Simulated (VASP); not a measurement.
Computed with PBE GGA with D3 dispersion (Becke-Johnson damping), VASP's PBE PAW potentials (set 64) (plane waves; VASP).

The input files of a VASP run:

**KPOINTS**
```
K-points
0
gamma
 11 11 11
0 0 0
```

**INCAR**
```
# general
SYSTEM =TiRu
PREC   =Accurate
ENCUT  =530
LREAL  =.FALSE.   # projection in real space or not
LASPH  =.TRUE.   # aspherical one-centre terms

# electronic loop
EDIFF  =1E-7
NELM   =100   # most electronic steps
ALGO   =Normal   # blocked Davidson
LMAXMIX=4   # l cut-off of mixed one-centre charges

# smearing
ISMEAR =1   # Methfessel-Paxton
SIGMA  =0.1   # width (eV)

# functional
GGA    =PE   # PBE
IVDW   =12   # D3, Becke-Johnson

# ions
IBRION =6
NSW    =1
ISIF   =3   # ions, shape and volume
POTIM  =0.015   # step
NFREE  =2

# output
LWAVE  =.FALSE.
LCHARG =.FALSE.
```

**POSCAR**
```
TiRu
1
    3.0417672555     0.0000000000    -0.0000000000
    0.0000000000     3.0417672555     0.0000000000
    0.0000000000     0.0000000000     3.0417672555
Ti Ru
1 1
Direct
  0.5000000000   0.5000000000   0.5000000000
  0.0000000000   0.0000000000   0.0000000000
```

POTCAR, in this order: Ti_sv Ru_pv (PBE.64 set). Program: vasp_std.

The resulting files:

OSZICAR:
```
...
DAV:   3    -0.185303768865E+02    0.27286E-01   -0.86146E-02 15825   0.250E+00    0.273E-01
DAV:   4    -0.185302169743E+02    0.15991E-03   -0.57700E-03 14755   0.693E-01    0.193E-01
DAV:   5    -0.185300975530E+02    0.11942E-03   -0.54842E-04 16320   0.254E-01    0.835E-02
DAV:   6    -0.185300816936E+02    0.15859E-04   -0.83265E-05 15146   0.945E-02    0.171E-02
DAV:   7    -0.185300818224E+02   -0.12880E-06   -0.72839E-06 16556   0.359E-02    0.450E-03
DAV:   8    -0.185300818927E+02   -0.70266E-07   -0.52661E-07 16870   0.754E-03
   9 F= -.19861569E+02 E0= -.19861551E+02  d E =-.532714E-04
       N       E                     dE             d eps       ncg     rms          rms(c)
DAV:   1    -0.185797551127E+02   -0.49673E-01   -0.22976E+00 13320   0.166E+01    0.124E+00
DAV:   2    -0.185474447532E+02    0.32310E-01   -0.73783E-02 13296   0.302E+00    0.693E-01
DAV:   3    -0.185303655662E+02    0.17079E-01   -0.44066E-02 16021   0.195E+00    0.162E-01
DAV:   4    -0.185302641430E+02    0.10142E-03   -0.32882E-03 15084   0.588E-01    0.121E-01
DAV:   5    -0.185300902094E+02    0.17393E-03   -0.15595E-03 16885   0.328E-01    0.501E-02
DAV:   6    -0.185300746978E+02    0.15512E-04   -0.29920E-04 17063   0.163E-01    0.104E-02
DAV:   7    -0.185300805152E+02   -0.58174E-05   -0.12603E-05 14674   0.394E-02    0.400E-03
DAV:   8    -0.185300818019E+02   -0.12867E-05   -0.65459E-07 18020   0.747E-03    0.128E-03
DAV:   9    -0.185300819049E+02   -0.10305E-06   -0.27290E-08  6982   0.206E-03    0.514E-04
DAV:  10    -0.185300819031E+02    0.17799E-08   -0.59798E-09  6721   0.845E-04
  10 F= -.19861569E+02 E0= -.19861551E+02  d E =-.532764E-04
       N       E                     dE             d eps       ncg     rms          rms(c)
DAV:   1    -0.186352353616E+02   -0.10515E+00   -0.27533E+00 13196   0.178E+01    0.198E+00
DAV:   2    -0.185576465734E+02    0.77589E-01   -0.12511E-01 13143   0.368E+00    0.102E+00
DAV:   3    -0.185301068037E+02    0.27540E-01   -0.82764E-02 15449   0.247E+00    0.225E-01
DAV:   4    -0.185301925479E+02   -0.85744E-04   -0.43023E-03 14610   0.654E-01    0.172E-01
DAV:   5    -0.185300968634E+02    0.95685E-04   -0.74881E-04 16226   0.246E-01    0.797E-02
DAV:   6    -0.185300824749E+02    0.14388E-04   -0.10445E-04 16076   0.994E-02    0.224E-02
DAV:   7    -0.185300818378E+02    0.63708E-06   -0.80685E-06 16658   0.405E-02    0.494E-03
DAV:   8    -0.185300819188E+02   -0.81019E-07   -0.56801E-07 17707   0.837E-03
  11 F= -.19861569E+02 E0= -.19861551E+02  d E =-.531411E-04
       N       E                     dE             d eps       ncg     rms          rms(c)
DAV:   1    -0.185749309709E+02   -0.44849E-01   -0.23932E+00 13059   0.167E+01    0.123E+00
DAV:   2    -0.185449634452E+02    0.29968E-01   -0.78516E-02 13252   0.298E+00    0.694E-01
DAV:   3    -0.185315075179E+02    0.13456E-01   -0.54827E-02 16226   0.205E+00    0.397E-01
DAV:   4    -0.185299216575E+02    0.15859E-02   -0.14524E-02 16059   0.881E-01    0.136E-01
DAV:   5    -0.185298779570E+02    0.43700E-04   -0.94776E-04 16709   0.353E-01    0.405E-02
DAV:   6    -0.185300565466E+02   -0.17859E-03   -0.22210E-04 18261   0.155E-01    0.962E-03
DAV:   7    -0.185300803879E+02   -0.23841E-04   -0.12490E-05 15022   0.403E-02    0.220E-03
DAV:   8    -0.185300815613E+02   -0.11735E-05   -0.52037E-07 16253   0.734E-03    0.852E-04
DAV:   9    -0.185300819404E+02   -0.37907E-06   -0.24542E-08  7006   0.196E-03    0.293E-04
DAV:  10    -0.185300818780E+02    0.62370E-07   -0.54328E-09  6775   0.859E-04
  12 F= -.19861569E+02 E0= -.19861551E+02  d E =-.532442E-04
       N       E                     dE             d eps       ncg     rms          rms(c)
DAV:   1    -0.186354911862E+02   -0.10541E+00   -0.27152E+00 13220   0.178E+01    0.197E+00
DAV:   2    -0.185576757198E+02    0.77815E-01   -0.12207E-01 13305   0.367E+00    0.102E+00
DAV:   3    -0.185300856263E+02    0.27590E-01   -0.82733E-02 15623   0.247E+00    0.221E-01
DAV:   4    -0.185301716570E+02   -0.86031E-04   -0.40512E-03 14404   0.657E-01    0.158E-01
DAV:   5    -0.185301006700E+02    0.70987E-04   -0.82362E-04 16607   0.237E-01    0.772E-02
DAV:   6    -0.185300833513E+02    0.17319E-04   -0.12969E-04 16308   0.106E-01    0.253E-02
DAV:   7    -0.185300818702E+02    0.14811E-05   -0.11121E-05 16339   0.488E-02    0.391E-03
DAV:   8    -0.185300819176E+02   -0.47456E-07   -0.65132E-07 17201   0.872E-03
  13 F= -.19861569E+02 E0= -.19861551E+02  d E =-.532492E-04
       N       E                     dE             d eps       ncg     rms          rms(c)
DAV:   1    -0.185426746393E+02   -0.12593E-01   -0.19189E+00  5450   0.246E+01    0.775E-01
DAV:   2    -0.185416843245E+02    0.99031E-03   -0.16195E-01  4336   0.392E+00    0.477E-01
DAV:   3    -0.185323449298E+02    0.93394E-02   -0.25750E-02  5695   0.144E+00    0.267E-01
DAV:   4    -0.185313003757E+02    0.10446E-02   -0.11650E-02  5613   0.765E-01    0.101E-01
DAV:   5    -0.185311772287E+02    0.12315E-03   -0.10791E-03  5726   0.282E-01    0.246E-02
DAV:   6    -0.185311912130E+02   -0.13984E-04   -0.39502E-05  5535   0.878E-02    0.782E-03
DAV:   7    -0.185311955825E+02   -0.43694E-05   -0.53864E-06  5576   0.239E-02    0.220E-03
DAV:   8    -0.185311971798E+02   -0.15974E-05   -0.18795E-07  3623   0.589E-03    0.570E-04
DAV:   9    -0.185311972645E+02   -0.84674E-07   -0.50646E-08  2525   0.195E-03
  14 F= -.19862687E+02 E0= -.19862662E+02  d E =-.732202E-04
       N       E                     dE             d eps       ncg     rms          rms(c)
DAV:   1    -0.185143268728E+02    0.16870E-01   -0.23471E+00  5369   0.328E+01    0.395E-01
DAV:   2    -0.185312921310E+02   -0.16965E-01   -0.17872E-01  4290   0.398E+00    0.196E-01
DAV:   3    -0.185313259869E+02   -0.33856E-04   -0.27683E-03  5676   0.508E-01    0.129E-01
DAV:   4    -0.185312404933E+02    0.85494E-04   -0.16785E-03  5696   0.277E-01    0.796E-02
DAV:   5    -0.185311981982E+02    0.42295E-04   -0.26772E-04  5554   0.134E-01    0.892E-03
DAV:   6    -0.185311972079E+02    0.99035E-06   -0.12940E-05  5412   0.633E-02    0.235E-03
DAV:   7    -0.185311972820E+02   -0.74165E-07   -0.92754E-07  4812   0.124E-02
  15 F= -.19862687E+02 E0= -.19862662E+02  d E =-.734074E-04
       N       E                     dE             d eps       ncg     rms          rms(c)
DAV:   1    -0.185135712756E+02    0.17626E-01   -0.25230E+00  5423   0.349E+01    0.290E-01
DAV:   2    -0.185311506827E+02   -0.17579E-01   -0.18403E-01  4292   0.459E+00    0.142E-01
DAV:   3    -0.185312444861E+02   -0.93803E-04   -0.22253E-03  5796   0.441E-01    0.867E-02
DAV:   4    -0.185312380757E+02    0.64104E-05   -0.82577E-04  5545   0.205E-01    0.693E-02
DAV:   5    -0.185311985492E+02    0.39527E-04   -0.29375E-04  5591   0.133E-01    0.889E-03
DAV:   6    -0.185311985185E+02    0.30677E-07   -0.39285E-06  4490   0.239E-02    0.448E-03
DAV:   7    -0.185311985242E+02   -0.56884E-08   -0.62015E-07  4884   0.730E-03
  16 F= -.19862688E+02 E0= -.19862663E+02  d E =-.735349E-04
       N       E                     dE             d eps       ncg     rms          rms(c)
DAV:   1    -0.185038283453E+02    0.27370E-01   -0.50111E+00  4871   0.325E+01    0.347E-01
DAV:   2    -0.185308935409E+02   -0.27065E-01   -0.27781E-01  4318   0.474E+00    0.199E-01
DAV:   3    -0.185313289172E+02   -0.43538E-03   -0.68904E-03  5760   0.637E-01    0.149E-01
DAV:   4    -0.185312270811E+02    0.10184E-03   -0.17540E-03  5426   0.309E-01    0.947E-02
DAV:   5    -0.185311990829E+02    0.27998E-04   -0.37337E-04  5446   0.208E-01    0.178E-02
DAV:   6    -0.185311982706E+02    0.81236E-06   -0.12170E-05  4546   0.588E-02    0.953E-03
DAV:   7    -0.185311984875E+02   -0.21693E-06   -0.17001E-06  5742   0.235E-02    0.135E-03
DAV:   8    -0.185311985190E+02   -0.31496E-07   -0.33651E-07  3442   0.669E-03
  17 F= -.19862688E+02 E0= -.19862664E+02  d E =-.729794E-04
```

**OUTCAR**
```
------------------------ aborting loop because EDIFF is reached ----------------------------------------
 Edisp (eV)   -1.33149
  FORCE on cell =-STRESS in cart. coord.  units (eV):
  Direction    XX          YY          ZZ          XY          YZ          ZX
  --------------------------------------------------------------------------------------
  Total       0.16570     0.16649     0.16649     0.00000     0.00000    -0.00000
  in kB       9.43329     9.47815     9.47815     0.00000     0.00000    -0.00000
  external pressure =        9.46 kB  Pullay stress =        0.00 kB
  volume of cell :       28.14
      direct lattice vectors                 reciprocal lattice vectors
     3.041767255  0.000000000  0.000000000     0.328756251  0.000000000  0.000000000
     0.000000000  3.041767255  0.000000000     0.000000000  0.328756251  0.000000000
     0.000000000  0.000000000  3.041767255     0.000000000  0.000000000  0.328756251
 POSITION                                       TOTAL-FORCE (eV/Angst)
 -----------------------------------------------------------------------------------
      1.52088      1.52088      1.52088        -0.104485     -0.000000      0.000000
     -0.01500      0.00000      0.00000         0.104485      0.000000     -0.000000
 -----------------------------------------------------------------------------------
    total drift:                                0.000481      0.000000     -0.000001
  FREE ENERGIE OF THE ION-ELECTRON SYSTEM (eV)
  ---------------------------------------------------
  free  energy   TOTEN  =       -19.8626878470 eV

  energy  without entropy=      -19.8626148676  energy(sigma->0) =      -19.86266352

   1 f  =    7.244794 THz    45.520385 2PiTHz  241.660323 cm-1    29.962048 meV
             X         Y         Z           dx          dy          dz
      1.520884  1.520884  1.520884     0.823983   -0.000000   -0.000000
      0.000000  0.000000  0.000000    -0.566615   -0.000000    0.000000

   2 f  =    7.244794 THz    45.520385 2PiTHz  241.660323 cm-1    29.962048 meV
             X         Y         Z           dx          dy          dz
      1.520884  1.520884  1.520884    -0.000000   -0.000000    0.823983
      0.000000  0.000000  0.000000     0.000000   -0.000000   -0.566615

   3 f  =    7.244794 THz    45.520385 2PiTHz  241.660323 cm-1    29.962048 meV
             X         Y         Z           dx          dy          dz
      1.520884  1.520884  1.520884    -0.000000   -0.823983   -0.000000
      0.000000  0.000000  0.000000     0.000000    0.566615   -0.000000

   4 f/i=    0.003086 THz     0.019390 2PiTHz    0.102939 cm-1     0.012763 meV
             X         Y         Z           dx          dy          dz
      1.520884  1.520884  1.520884    -0.165102   -0.518370    0.158387
      0.000000  0.000000  0.000000    -0.240095   -0.753824    0.230330

   5 f/i=    0.003086 THz     0.019390 2PiTHz    0.102939 cm-1     0.012763 meV
             X         Y         Z           dx          dy          dz
      1.520884  1.520884  1.520884     0.116990    0.127589    0.539524
      0.000000  0.000000  0.000000     0.170129    0.185543    0.784588

   6 f/i=    0.003086 THz     0.019390 2PiTHz    0.102939 cm-1     0.012763 meV
             X         Y         Z           dx          dy          dz
      1.520884  1.520884  1.520884     0.529251   -0.189911   -0.069851
      0.000000  0.000000  0.000000     0.769648   -0.276172   -0.101579

 ELASTIC MODULI CONTR FROM IONIC RELAXATION (kBar)
 Direction    XX          YY          ZZ          XY          YZ          ZX
 --------------------------------------------------------------------------------
 XX           0.0000      0.0000      0.0000      0.0000      0.0000      0.0000
 YY           0.0000      0.0000      0.0000      0.0000      0.0000      0.0000
 ZZ           0.0000      0.0000      0.0000      0.0000      0.0000      0.0000
 XY           0.0000      0.0000      0.0000      0.0000      0.0000      0.0000
 YZ           0.0000      0.0000      0.0000      0.0000      0.0000      0.0000
 ZX           0.0000      0.0000      0.0000      0.0000      0.0000      0.0000
 --------------------------------------------------------------------------------

 TOTAL ELASTIC MODULI (kBar)
 Direction    XX          YY          ZZ          XY          YZ          ZX
 --------------------------------------------------------------------------------
 XX        4343.3361   1367.5752   1367.5752      0.0000     -0.0000      0.0000
 YY        1367.5752   4343.3361   1367.5752     -0.0000     -0.0000      0.0000
 ZZ        1367.5752   1367.5752   4343.3361      0.0000      0.0000      0.0000
 XY           0.0000     -0.0000      0.0000    958.6885      0.0000      0.0000
 YZ          -0.0000     -0.0000      0.0000      0.0000    958.6885      0.0000
 ZX           0.0000      0.0000      0.0000      0.0000      0.0000    958.6885
 --------------------------------------------------------------------------------
```
(Selected blocks of OUTCAR.)

Finite-difference elastic constants of metals are sensitive to mesh and smearing; shear constants can be off by tens of GPa.

The structure comes from a measured TiRu entry (Pm-3m) of the Crystallography Open Database, whose conditions weren't checked. It was relaxed first.
